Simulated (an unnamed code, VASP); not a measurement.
# Ba19Si23O65 (glassy 55SiO2-45BaO (mol %)) in two plane-wave programs, part 2 of 2

Aim: how closely do two programs agree when they are given the same cell, functional and k mesh? Of the first pair: The structure shown is the start of the unnamed-code relaxation below; VASP solves that cell, so the two are compared at the walk's first step.

VASP 6.6.1 and the unnamed code.

So far. Step 4 (Differences): The forces differ by 29 meV/Å r.m.s., which is 2.5 % of the r.m.s. force of 1.162 eV/Å (both taken over all components). Step 5 (unnamed code: relaxation, PBE): This is the run of step 2 again, met here at its other cell.

### 6. VASP: single point, PBE, relaxed cell, pair 2

Level of this step: PBE; plane waves and PAW (Si, Ba_sv, O) (VASP).

The same cell, functional and mesh now go to VASP, with its own data sets.

The input, INCAR:

```
SYSTEM = Ba19Si23O65
PREC = Accurate
ENCUT = 600
EDIFF = 1E-06
NELM = 120
ISMEAR = 0
SIGMA = 0.01
LREAL = Auto
ALGO = Normal
GGA = PE
NBANDS = 416
LORBIT = 11
LWAVE = .FALSE.
LCHARG = .FALSE.
ISIF = 2
LASPH = .TRUE.
GGA_COMPAT = .FALSE.
EFERMI = MIDGAP
NCORE = 2
```

The input, POSCAR:

```
Ba19Si23O65
1.0
   12.0083240000      0.2831870000      0.0094930000
    0.2831870000     12.0359010000     -0.1049530000
    0.0094930000     -0.1049530000     12.4736690000
Si Ba O
23 19 65
Direct
    0.6298500000      0.9713200000      0.5728100000
    0.7426500000      0.5678900000      0.3084500000
    0.2917300000      0.6239500000      0.8711400000
    0.3305200000      0.2394400000      0.9558000000
    0.3026800000      0.2012300000      0.3498500000
    0.1453400000      0.3866800000      0.4318700000
    0.6923300000      0.1628400000      0.8435800000
    0.5861900000      0.2160100000      0.6017900000
    0.0936700000      0.8917500000      0.1748800000
    0.7426800000      0.6095900000      0.9234400000
    0.2889000000      0.5538100000      0.3043400000
    0.5385200000      0.0931300000      0.0287300000
    0.0714400000      0.6845100000      0.3110900000
    0.1199300000      0.1754600000      0.8499700000
    0.5792800000      0.5686300000      0.1227700000
    0.7372300000      0.5613600000      0.5676500000
    0.9753900000      0.4602500000      0.2452500000
    0.9038000000      0.0409700000      0.9230300000
    0.2892800000      0.9418600000      0.3423200000
    0.8927300000      0.0424000000      0.5918000000
    0.3455300000      0.4770000000      0.0767900000
    0.2777300000      0.8128000000      0.5614200000
    0.8703000000      0.0523300000      0.1748200000
    0.0484900000      0.6318800000      0.0190800000
    0.5092300000      0.4185800000      0.4490900000
    0.7930700000      0.8389800000      0.7557800000
    0.5624100000      0.0721300000      0.3035700000
    0.3694900000      0.8285300000      0.0801700000
    0.8879000000      0.3435300000      0.7533500000
    0.8640200000      0.2682700000      0.4462900000
[... 71 atom lines left out ...]
    0.0289300000      0.5820400000      0.2315300000
    0.4802800000      0.3013200000      0.6277900000
    0.2007000000      0.9395400000      0.2410000000
    0.6159100000      0.5428800000      0.6243800000
    0.6521600000      0.2000100000      0.7213500000
    0.4057700000      0.1374000000      0.0089500000
```

The input, KPOINTS:

```
Automatic mesh
0
Gamma
1 1 1
0 0 0
```

Potentials, in the order of the species: Si, Ba_sv and O (PBE family, release 64).

Command:

```console
mpirun -np 8 vasp_gam
```

The log of the run:

```text
[... set-up lines as in an earlier step ...]
 entering main loop
       N       E                     dE             d eps       ncg     rms          rms(c)
DAV:   1     0.711941952895E+04    0.71194E+04   -0.41536E+05   832   0.176E+03
DAV:   2    -0.194514229872E+03   -0.73139E+04   -0.70336E+04  1024   0.389E+02
DAV:   3    -0.882080900242E+03   -0.68757E+03   -0.68306E+03   976   0.126E+02
DAV:   4    -0.908738702276E+03   -0.26658E+02   -0.26576E+02  1112   0.230E+01
[...]
DAV:  17    -0.790319973496E+03   -0.32726E-05   -0.21852E-04  1000   0.319E-02    0.188E-02
DAV:  18    -0.790319975528E+03   -0.20320E-05   -0.32624E-05   992   0.929E-03    0.159E-02
DAV:  19    -0.790319974683E+03    0.84499E-06   -0.80147E-06   904   0.597E-03
   1 F= -.79031997E+03 E0= -.79031997E+03  d E =0.000000E+00
```

Parts of OUTCAR (step 6):

```text
  Total        8.1472168      7.6768951      6.9284703     -0.0362068      0.1789250      0.4560765
  in kB        7.2449927      6.8267546      6.1612105     -0.0321972      0.1591108      0.4055705
  external PRESSURE =       6.7443193 kB  Pullay stress =       0.0000000 kB

 POSITION                                       TOTAL-FORCE (eV/Angst)
 -----------------------------------------------------------------------------------
[...]
10.50037      2.34821      2.82362         0.010198      0.010237      0.060557
      1.89064     10.07252      0.72542        -0.009325      0.003377     -0.052553
      2.69183      8.08255      3.72310         0.005269     -0.000429     -0.007178
      5.15514      6.98197      4.05049        -0.056361     -0.026049     -0.082367
      9.72517     11.83551      2.72929        -0.005717      0.035502      0.042676
     11.87787     11.59079      8.07503         0.004155     -0.029413      0.002302
      2.10929      7.34275     10.38781         0.001488     -0.027397     -0.104713
      0.59904      9.60773      3.02018         0.018100      0.001921     -0.007541
      8.49855      6.84735      5.33308         0.033948      0.004108      0.030600
      4.69966      6.55835      9.92092        -0.002267      0.035501      0.044119
      7.12190      1.26548     11.23909         0.012085     -0.003454      0.013832
      9.30926      8.53823      3.38596        -0.017183      0.001384     -0.042999
      4.92822      8.95085      6.68775        -0.085193     -0.023108     -0.022798
[...]
-----------------------------------------------------------------------------------
    total drift:                               -0.004920     -0.011164      0.022418

  FREE ENERGIE OF THE ION-ELECTRON SYSTEM (eV)
  ---------------------------------------------------
  free  energy   TOTEN  =      -790.3199746827 eV

  energy  without entropy=     -790.3199746827  energy(sigma->0) =     -790.31997468

[... 1 part as in an earlier step ...]

[... 2 further parts left out ...]
[key lines of the parts left out:]
E-fermi :   3.4035
```

The run ends at a pressure of 0.67 GPa, with forces up to 0.28 eV/Å.

### 7. Differences

What differs besides the data sets and the points named for the pairs above, as far as they apply: the cutoff is 420 eV in the unnamed code and 600 eV in VASP (PREC = Accurate, projectors in real space). Total energies have different zeros and are not compared.

Both answers:

```tsv
quantity	unnamed code	VASP	difference
pressure (GPa)	0.00	0.67	-0.67
gap on the k mesh (eV)	3.503	3.457	+0.046
```

Forces on 7 of the 107 atoms, those with the largest forces and the largest differences (eV/Å; atoms numbered as in POSCAR):

```tsv
atom	unnamed code x, y, z	VASP x, y, z
Ba24	0.020, -0.001, 0.001	0.115, -0.051, 0.076
Ba30	0.008, -0.003, -0.012	0.097, 0.060, -0.138
Ba31	-0.004, -0.005, -0.008	-0.216, -0.060, -0.139
Ba34	0.007, 0.014, -0.009	-0.037, -0.054, 0.206
Ba41	-0.004, -0.001, -0.011	0.148, -0.011, -0.059
O44	0.015, 0.001, 0.014	0.254, 0.013, 0.107
O100	-0.024, -0.002, -0.007	-0.140, -0.009, -0.061
```

The forces differ by 44 meV/Å r.m.s., where the r.m.s. force is 0.008 eV/Å in the unnamed code and 0.045 eV/Å in VASP: the atoms lie near their places of rest in the unnamed code, so a percentage would say little (all taken over all components). A gap on the mesh is an upper bound, since the band edges may lie between its points.

### 8. Results

```yaml
r_m_s_force_difference_single_point_pbe_start_cell_pair_1: 2.5 % of the r.m.s. force
r_m_s_force_difference_single_point_pbe_relaxed_cell_pair_2: 44 meV/Å
difference_in_pressure_single_point_pbe_relaxed_cell_pair_2: -0.67 GPa
difference_in_gap_on_the_k_mesh_single_point_pbe_relaxed_cell_pair_2: 0.046 eV
```

**Reading.** The r.m.s. force difference is 44 meV/Å (single point, PBE, relaxed cell, pair 2), beyond the 12 meV/Å picked in this series as the mark of a large difference. What causes the difference of the single point, PBE, relaxed cell, pair 2 pair stays open here. Such differences can come from data sets, numerical settings and the points named under the comparisons, not from the functional's error against experiment.

[Lines on the potential files, build, host, timing and source positions are cut from VASP's logs without a mark.]

[Logs are printed without paths, hosts, clocks, repeated set-up lines and the standing remarks that a program may print on its own settings, such as how far it seeks lower states.]

[Hosts, paths, dates, database ids (printed as entryN), source tags and the programs' standing remarks are cut or masked in the printed files.]

[VASP runs that did not converge can be left out without a line of their own.]
